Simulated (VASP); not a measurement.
VASP runs on Yb (fcc) share one base input (PBE GGA, plane waves, VASP's PBE PAW potentials (set 64)) and change the settings named in each case.

**KPOINTS**
```
Automatic mesh
0
Gamma
10 10 10
0 0 0
```

### INCAR
```
! general
SYSTEM =Yb
PREC   =Accurate
ENCUT  =550   ! plane-wave cut-off (eV)
LREAL  =.False.   ! projection in real space or not
LASPH  =.True.   ! aspherical one-centre terms

! electronic loop
EDIFF  =1E-7   ! SCF stop (eV)
NELM   =100   ! most electronic steps
ALGO   =Normal   ! blocked Davidson
LMAXMIX=6   ! l cut-off of mixed one-centre charges

! smearing
ISMEAR =1
SIGMA  =0.1   ! width (eV)

! functional
GGA    =PE   ! PBE

! ions
ISIF   =2

! output
LWAVE  =.False.
LCHARG =.False.
```

**POSCAR**
```
Yb
1
    0.0000000000     2.7400000000     2.7400000000
    2.7400000000     0.0000000000     2.7400000000
    2.7400000000     2.7400000000     0.0000000000
Yb
1
Direct
  0.0000000000   0.0000000000   0.0000000000
```

POTCAR, in this order: Yb_2 (PBE.64 set). Program: vasp_std.

```json
[
 {"change": "base run", "electronic steps": "11"},
 {"change": "NBANDS = 5, NEDOS = 601", "electronic steps": "11"},
 {"change": "NBANDS = 6, NEDOS = 601", "electronic steps": "11"},
 {"change": "NBANDS = 8, NEDOS = 601", "electronic steps": "11"},
 {"change": "NBANDS = 12, NEDOS = 601", "electronic steps": "11"},
 {"change": "NBANDS = 20, NEDOS = 601", "electronic steps": "11"},
 {"change": "NBANDS = 36, NEDOS = 601", "electronic steps": "11"},
 {"change": "NBANDS = 68, NEDOS = 601", "electronic steps": "11"},
 {"change": "NBANDS = 132, NEDOS = 601", "electronic steps": "11"}
]
```
 The 4f electrons are frozen in the core of the lanthanide potential, so the filled 4f levels of this divalent, non-magnetic metal are missing from the bands.

The crystal is elemental Yb in the fcc structure. The cell was not relaxed at this level.
